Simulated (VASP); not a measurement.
All values below come from vdW-DF2, VASP's PBE PAW potentials (set 64) (plane waves; VASP 6.6.1).

VASP input:

INCAR:
```
# general
SYSTEM    =  Pt
PREC      =  Accurate
ENCUT     =  520   # plane-wave cut-off (eV)
LREAL     =  .FALSE.
LASPH     =  .TRUE.
ICHARG    =  11

# electronic loop
EDIFF     =  1E-7   # SCF stop (eV)
NELM      =  100   # most electronic steps
ALGO      =  Normal   # blocked Davidson
LMAXMIX   =  6   # l cut-off of mixed one-centre charges

# smearing
ISMEAR    =  0
SIGMA     =  0.05

# functional
GGA       =  ML
LUSE_VDW  =  .TRUE.
AGGAC     =  0.0
ZAB_VDW   =  -1.8867

# output
LWAVE     =  .FALSE.
LCHARG    =  .FALSE.
LORBIT    =  11   # lm-projected
```

### KPOINTS
```
k-points along high-symmetry lines
15
Line-mode
Reciprocal
  0.000000   0.000000   0.000000 ! GAMMA
  0.500000   0.000000   0.500000 ! X

  0.500000   0.000000   0.500000 ! X
  0.625000   0.250000   0.625000 ! U

  0.375000   0.375000   0.750000 ! K
  0.000000   0.000000   0.000000 ! GAMMA

  0.000000   0.000000   0.000000 ! GAMMA
  0.500000   0.500000   0.500000 ! L

  0.500000   0.500000   0.500000 ! L
  0.500000   0.250000   0.750000 ! W

  0.500000   0.250000   0.750000 ! W
  0.500000   0.000000   0.500000 ! X
```

POSCAR:
```
Pt
1
    0.0000000000     2.0540216128     2.0540216128
    2.0540216128     0.0000000000     2.0540216128
    2.0540216128     2.0540216128     0.0000000000
Pt
1
Direct
  0.0000000000   0.0000000000   0.0000000000
```

POTCAR, in this order: Pt (PBE.64 set). Program: vasp_std. Read from the step before: CHGCAR.

The run wrote:

**OSZICAR**
```
       N       E                     dE             d eps       ncg     rms          rms(c)
DAV:   1     0.425791999963E+02    0.42579E+02   -0.54062E+03  1668   0.101E+03
DAV:   2    -0.217638891556E+01   -0.44756E+02   -0.42251E+02  1757   0.182E+02
DAV:   3    -0.263120245991E+01   -0.45481E+00   -0.44655E+00  1904   0.185E+01
DAV:   4    -0.263307610979E+01   -0.18736E-02   -0.18736E-02  1841   0.125E+00
DAV:   5    -0.263309341677E+01   -0.17307E-04   -0.17307E-04  1901   0.109E-01
DAV:   6    -0.263309362337E+01   -0.20660E-06   -0.20677E-06  1826   0.109E-02
DAV:   7    -0.263309362687E+01   -0.34993E-08   -0.29203E-08  1888   0.125E-03
   1 F= -.26330936E+01 E0= -.26323816E+01  d E =-.142403E-02
```

OUTCAR:
```
 val. band max:        9.3076268552   @ k =   0.5179   0.0357   0.5179

 cond. band min:       9.3269825218   @ k =   0.5000   0.2857   0.7143



 k-point     1 :       0.0000    0.0000    0.0000
  band No.  band energies     occupation
      1       0.5128      2.00000
      2       6.0930      2.00000
      3       6.0930      2.00000
      4       6.0930      2.00000
      5       7.7633      2.00000
      6       7.7633      2.00000
      7      24.3661      0.00000
      8      28.3403      0.00000
      9      28.3403      0.00000

 k-point     2 :       0.0357    0.0000    0.0357
  band No.  band energies     occupation
      1       0.5731      2.00000
      2       6.0582      2.00000
      3       6.1218      2.00000
      4       6.1218      2.00000
      5       7.7251      2.00000
      6       7.7779      2.00000
      7      24.4502      0.00000
      8      28.1612      0.00000
      9      28.3273      0.00000

 k-point     3 :       0.0714    0.0000    0.0714
  band No.  band energies     occupation
      1       0.7526      2.00000
      2       5.9569      2.00000
      3       6.2080      2.00000
      4       6.2080      2.00000
      5       7.6143      2.00000
      6       7.8211      2.00000
      7      24.6977      0.00000
      8      27.7487      0.00000
      9      28.2651      0.00000

 k-point     4 :       0.1071    0.0000    0.1071
  band No.  band energies     occupation
      1       1.0463      2.00000
      2       5.7981      2.00000
      3       6.3505      2.00000
      4       6.3505      2.00000
      5       7.4422      2.00000
      6       7.8913      2.00000
      7      25.0944      0.00000
      8      27.2995      0.00000
      9      28.0854      0.00000

 k-point     5 :       0.1429    0.0000    0.1429
  band No.  band energies     occupation
      1       1.4440      2.00000
      2       5.5944      2.00000
      3       6.5476      2.00000
      4       6.5476      2.00000
...
```

The density is held fixed in this step, so its total energy and stress have no physical meaning. Unless said otherwise, spin-orbit coupling is left out, though it shifts the bands of the heavy elements here.

The crystal is Pt in the fcc structure, a metal with no gap: the "val. band max" and "cond. band min" in OUTCAR are only the highest filled and lowest empty levels among the sampled k-points. It was relaxed first, which changed the volume by +15 %.
